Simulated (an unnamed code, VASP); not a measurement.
## AsN (honeycomb AsN monolayer): VASP beside the unnamed code

Aim: how closely do two programs agree when they are given the same cell, functional and k mesh? The cell is taken from a series of runs on this material, whose earlier steps may have relaxed, scaled, displaced or heated it; both programs get it as it stands.

Main program and level: unnamed code; plane waves, with VASP 6.6.1 beside it; single point at r2SCAN with D4.

### Step 1. Starting point

The cell holds 2 atoms: 1 N and 1 As. Its edges and angles: a = 2.980 Å, b = 2.980 Å, c = 25.740 Å, α = 90.0°, β = 90.0°, γ = 120.0°. Vacuum lies along c. The height across the vacuum is the one that the program set for its solve, not the one typed.

### Step 2. The unnamed code: relaxation, r2SCAN with D4

The unnamed code runs on its default PAW (the set named soft_2) files.

This run makes the geometry at which the two programs are then compared.

File input.yaml:

```yaml
crystal:
  lattice:
    - [2.98, 0.0, 0.0]
    - [-1.49, 2.5807557033, 0.0]
    - [0.0, 0.0, 18.97]
  atoms:
    - { symbol: "N", position: [0.6666666667, 0.3333333333, 0.4744333158] }
    - { symbol: As, position: [0.3333333333, 0.6666666667, 0.5255666842] }
  periodic: [true, true, false]
kpoints:
  mp_grid: { grid: [12, 12, 1] }
hamiltonian:
  xc: r2scan
  dispersion: d4
scf:
  occupations: { method: fermi_dirac, width: 0.05 }
  convergence: { dr2_threshold: 1.0e-09 }
relax:
  f_tol: 0.004
  max_steps: 90
  cell: {}
output:
  write_potential: true
  write_density: true
  volumetric_format: npy
```

The run is started by

```bash
> dft run input.yaml --threads 2 --pin off --max-ram 3072MiB --backend cpu --events-out ev --progress --plain --runs-dir out
```

Numbers of over 12 decimals in the logs are rounded to 6 here.

Log:

```text
Warning: crystal.periodic: the lattice vector that does not repeat stood 0.000° off the slab's normal, 18.970 Å along it as the deck builds it. The run solves the slab on a vector along the normal, 25.740 Å long, with every atom where it was (on the deck's vector they left 18.00 Å outside them, and the widest stretch free of ions among them is 0.97 Å). A fractional position that the run reports is one of the run's ce [...]
Warning: relax.cell: scf.convergence.dr2_threshold = 1e-9 eV is looser than the 1.66194535735e-10 eV advised for a relaxation that steers and ends on the stress (1e-10 eV for each atom of the cell: 2, times the square of relax.cell.stress_2d_tol = 0.05 N/m over 11.0 Å (the atoms' height at the walk's start and 5 Å past either face), 4.558e-2 GPa, over a crystal's default 0.05). What an SCF threshold leaves in a stress goes as its square root, and in the free energy as the threshold itself, and one threshold admits the most on a small cell: [figures from the program's tests cut] Set scf.convergence.dr2_threshold to 1.66194535735e-10 eV or tighter. [rest of the remark cut]
crystal.periodic: the lattice vector that does not repeat stood 0.000° off the slab's normal, 18.970 Å along it as the deck builds it. The run solves the slab on a vector along the normal, 25.740 Å long, with every atom where it was (on the deck's vector they left 18.00 Å outside them, and the widest stretch free of ions among them is 0.97 Å). A fractional position that the run reports is one of the run's cell, which [...]
Engine: dft, aarch64-unknown-linux-gnu
Pseudopotentials: kind: paw
Pseudopotential: N, paw, valence charge 5, recommended cutoff 500 eV (meta_gga), N.paw
Pseudopotential: As, paw, valence charge 15, recommended cutoff 500 eV (meta_gga), As.paw
Functional definition: r2SCAN
  parameter k0 = 0.174
  parameter k1 = 0.065
  parameter a1 = 4.9479
  exchange = r2scan_x(k0 = k0, k1 = k1, a1 = a1)
  correlation = r2scan_c
Crystal: 2 atoms, lattice volume = 197.957 Å³
Basis set: ecut = 500 eV, 5109 PW (Γ), exchange–correlation on 96×96×768 points (64 copies of the dense FFT grid, shifted against one another)
Bands: 14, of which v1, the nominal top of the filled ones, is band 10 counted from 1 (9 counted from 0)
Symmetry: 6 space group operations
Space group: P3m1 (ITA 156), of the structure as read, at distance tolerance 5.8e-5 Å
k-points: 19 of 144 (time reversal used)
Non-local potential: N, projectors of the file, l = 0: 2, l = 1: 2, l = 2: 1
[...]
SCF iter   2: F=—  HF=-5248.240537 eV  |F-HF|=—  |Δ(HF+E_count)|=   2.31e-4  Δρ=2.73e-4  dr2=4.00e-4  dr2_τ=2.55e-5  ethr=9.60e-7  ⟨swp⟩=2.7  Hψ=434  notcnv=0
SCF iter   3: F=—  HF=-5248.240477 eV  |F-HF|=—  |Δ(HF+E_count)|=   6.02e-5  Δρ=8.60e-5  dr2=1.78e-5  dr2_τ=4.22e-7  ethr=9.60e-7  ⟨swp⟩=2.7  Hψ=368  notcnv=0
SCF iter   4: F=—  HF=-5248.240477 eV  |F-HF|=—  |Δ(HF+E_count)|=   5.17e-7  Δρ=2.66e-5  dr2=7.90e-7  dr2_τ=3.12e-8  ethr=8.92e-8  ⟨swp⟩=2.9  Hψ=409  notcnv=0
SCF iter   5: F=—  HF=-5248.240481 eV  |F-HF|=—  |Δ(HF+E_count)|=   4.07e-6  Δρ=7.25e-6  dr2=6.27e-8  dr2_τ=2.93e-9  ethr=3.95e-9  ⟨swp⟩=2.9  Hψ=451  notcnv=0
SCF iter   6: F=—  HF=-5248.240481 eV  |F-HF|=—  |Δ(HF+E_count)|=   3.62e-8  Δρ=1.45e-6  dr2=3.27e-9  dr2_τ=3.87e-10  ethr=3.14e-10  ⟨swp⟩=3.1  Hψ=541  notcnv=0
SCF iter   7: F=-5248.240481 eV  HF=-5248.240481 eV  |F-HF|=1.91e-11  |Δ(HF+E_count)|=   2.33e-9  Δρ=4.60e-7  dr2=2.04e-10  dr2_τ=9.83e-12  ethr=5.00e-12  ⟨swp⟩=12.1  Hψ=1856  notcnv=0
SCF 4 converged in 7 iterations: F = -5248.240481 eV  dr2 = 2.04e-10
relax step   4: F+E_penalty+E_count = -5248.24048119 eV  Δ(F+E_penalty+E_count) = -3.055e-4 eV  max|allowed force component| = 1.971e-3 eV/Å  Δτ_max = 0.0004 Å  P = -0.022 N/m  Ω = 191.642 Å³  energy of the carried Pulay correction = +2.557e-4 eV  fix = [c, alpha, beta]  reactions: c -0.000 N/m  (7 SCF iters, accepted)
Initial wavefunctions: pseudopotential atomic-orbital guess (no wavefunctions were taken with the density)
iter 1 solved again at ethr=4.60e-7 eV; its pass at ethr=3.10e-3 eV (dr2=9.20e-5 eV) is discarded
SCF iter   1: F=—  HF=-5248.240212 eV  |F-HF|=—  |Δ(HF+E_count)|=         —  Δρ=2.12e-5  dr2=8.14e-8  dr2_τ=2.76e-7  ethr=4.60e-7  ⟨swp⟩=5.2  Hψ=3255  notcnv=0
eigensolver tolerance schedule: the retry pair's looser diagonalisation over-reported the residual by 1128.93 of it (diagonalisation noise at 0.20 of the residual, at the tolerance the schedule requests for it); recorded, not acted on — ethr = c·dr2/N_el stays at c = 1.0e-1
preconditioner: auto → none  [insulator: Δε(μ)=2.346 eV  Ē_g=13.572 eV  σ=0.050 eV  W_gap=1.00  n_scr=14 (ndim 8)  ℏωp=8.5 eV  f_vac=0.812  D(μ)=0.00/eV (n_scr^D=0)  ε∞_Penn≈1.4]
SCF iter   2: F=—  HF=-5248.240216 eV  |F-HF|=—  |Δ(HF+E_count)|=   4.31e-6  Δρ=1.04e-5  dr2=1.86e-8  dr2_τ=2.06e-8  ethr=4.07e-10  ⟨swp⟩=4.7  Hψ=770  notcnv=0
SCF iter   3: F=—  HF=-5248.240216 eV  |F-HF|=—  |Δ(HF+E_count)|=   9.67e-8  Δρ=1.27e-6  dr2=2.38e-9  dr2_τ=4.21e-10  ethr=9.30e-11  ⟨swp⟩=3.6  Hψ=533  notcnv=0
iter 4 met the thresholds in force, and the SCF goes on: an eigenvalue changes by 1.65 meV, over its tolerance of 1.09 meV (output.eigenvalues, Limitations)
SCF iter   4: F=-5248.240216 eV  HF=-5248.240216 eV  |F-HF|=1.42e-10  |Δ(HF+E_count)|=  1.95e-10  Δρ=6.55e-7  dr2=4.30e-10  dr2_τ=9.73e-11  ethr=5.00e-12  ⟨swp⟩=16.6  Hψ=2275  notcnv=0
SCF iter   5: F=-5248.240216 eV  HF=-5248.240216 eV  |F-HF|=1.70e-9  |Δ(HF+E_count)|=  7.03e-10  Δρ=5.47e-7  dr2=1.89e-9  dr2_τ=6.93e-11  ethr=2.15e-12  ⟨swp⟩=2.5  Hψ=445  notcnv=0  recentre
SCF iter   6: F=-5248.240216 eV  HF=-5248.240216 eV  |F-HF|=3.64e-12  |Δ(HF+E_count)|=  2.88e-10  Δρ=1.81e-7  dr2=3.19e-11  dr2_τ=5.33e-12  ethr=2.15e-12  ⟨swp⟩=8.5  Hψ=1738  notcnv=0
SCF 5 converged in 6 iterations: F = -5248.240216 eV  dr2 = 3.19e-11
relax step   5: F+E_penalty+E_count = -5248.24021641 eV  Δ(F+E_penalty+E_count) = +2.648e-4 eV  max|allowed force component| = 2.213e-3 eV/Å  Δτ_max = 0.0000 Å  P = -0.021 N/m  Ω = 191.642 Å³  fix = [c, alpha, beta]  reactions: c -0.000 N/m  stress off target by 2.06e-2 N/m on what of the cell is left free  SCF on the basis re-selected at this cell (its energy is not comparable with the rows above)  (6 SCF iters)
basis re-selected at this cell: Δ(F+E_penalty+E_count) = +2.648e-4 eV, ΔP = +0.001 N/m vs the last step (what re-selecting the basis moved, of the pressure what is left beyond the Pulay correction that the steps carried, after the strain that the cell walked since its last selection, with what the two solves' SCF thresholds leave and, on support functions, any second-order correction that the steps lacked; it is no m [...]
WARN: The output density's exchange-correlation potential varies sharply where the density is thin. Do not read a vacuum level from v_tot or v_xc, or from such a field of the output density. On a cell that repeats whose density bears no net charge and no dipole along the vacuum's axis use v_es (v_loc + v_h of the components); under efield.dipole_correction with no amplitude use v_es + v_field, which holds any externa [...]
SCF converged after 6 iterations
an eigenvalue changed by more than its tolerance at an iteration that met the thresholds in force, so the SCF went on 1 time: the last check found none over its tolerance
Free energy (F): -5248.240216 eV
Harris-Foulkes:  -5248.240216 eV  (|F-HF|=3.64e-12)
Internal energy: -5248.240216 eV  (E = F + TS)
E sigma→0 (E₀):  -5248.240216 eV
Fermi energy:    -5.722431 eV
--- Per-component energies (eV) ---
  E_band       = -572.675762
  E_kinetic    = 231.442543
  E_local      = -29495.219241  (includes V_loc(G=0)·N_el)
  E_nonlocal   = -622.877295
  E_hartree    = 14636.503642
  E_xc         = -132.873522
  E_vxc        = -168.345390  (∫ρ·V_xc dr)
  E_paw        = -1977.002029  (= ΣΔE_a)
  E_vpaw       = 199.541943  (= ΣTr[D̂ρ^β])
  E_aug_tail   = 0.000007  (compensation charges beyond the density's cutoff)
  E_vtau       = 9.774242  (kinetic-family band-sum trace: ∫τ·v_τ [+ j·A + Jᵃ·Aᵃ] dr)
  E_ewald      = 12113.391578
  E_disp       = -0.118927  (pairwise vdW)
  E_core_change = -1.486972  (= ΣΔE_core)
  E_smearing   = -0.000000  (= −TS)
  E_closure    = -0.000000  (closes the sum)
  Σ components = -5248.240216   (vs F -5248.240216, Δ=0.00e0)
--- Forces (eV/Å), atoms counted from 1 ---
  atom   1  N     -0.00000000    -0.00000000    -0.00221447
  atom   2  As     0.00000000    -0.00000000     0.00221231
  max |Σ_I F_I| component: 2.16e-6 eV/Å
--- 2D stress c σ (N/m, compression-positive) ---
       -0.020562      -0.000000       0.000000
       -0.000000      -0.020562      -0.000000
        0.000000      -0.000000      -0.000000
  P = ½ c Tr σ = -0.0206 N/m
--- Band table (eV; the first three rows and the last of 19) ---
  k-point 0: bands = [... 6 lower, -14.9671, -8.6415, -8.6415, -7.3501, -3.6461, -0.8708 (-0.9184°), -0.0252, 0.1332]
  k-point 1: bands = [... 6 lower, -14.8946, -9.4144, -8.8156, -7.2303, -3.1169, -0.7110 (-0.7564°), -0.3710, 0.1493]
  k-point 2: bands = [... 6 lower, -14.7671, -10.8668, -9.2498, -7.0558, -2.5501, -1.1320 (-1.1321°), -0.1140, 0.6320]
  k-point 18: bands = [... 6 lower, -17.6311, -13.9470, -9.5047, -8.2267, -3.7775, -0.9834, 1.7760, 5.5685]
  ° read free of the cell's end (the report's vacuum.weakly_bound_levels)
--- Relaxed structure (4 steps of the walk, 4 accepted, 1 SCFs on fresh bases) ---
  F+E_penalty+E_count = -5248.24021641 eV   max|allowed force component| = 2.213e-3 eV/Å   (the final SCF, on the basis selected at the relaxed cell)
  cell:  # Å, volume = 191.6423 Å³
    - [2.932082, -3.5466334849937685e-18, 0]
    - [-1.466041, 2.539258, 0]
    - [0, 0, 25.739999997096]
  atoms:
    - { symbol: N, position: [0.666667, 0.333333, 0.350468] }
    - { symbol: As, position: [0.333333, 0.666667, 0.386517] }
```

The job ended after 88 s (2 threads of Arm Neoverse N1, shared host).

In the SCF lines HF is the Harris–Foulkes energy and dr2 the Hartree energy of the density residual, in eV; the loop may stop once dr2 is under the threshold and the program's other checks hold. Hψ counts applications of the Hamiltonian.

(Continued in part 2 of 2.)

[Lines on the potential files, build, host, timing and source positions are cut from VASP's logs without a mark.]

[Logs are printed without paths, hosts, clocks, repeated set-up lines and the standing remarks that a program may print on its own settings, such as how far it seeks lower states.]

[Hosts, paths, dates, database ids (printed as entryN), source tags and the programs' standing remarks are cut or masked in the printed files.]
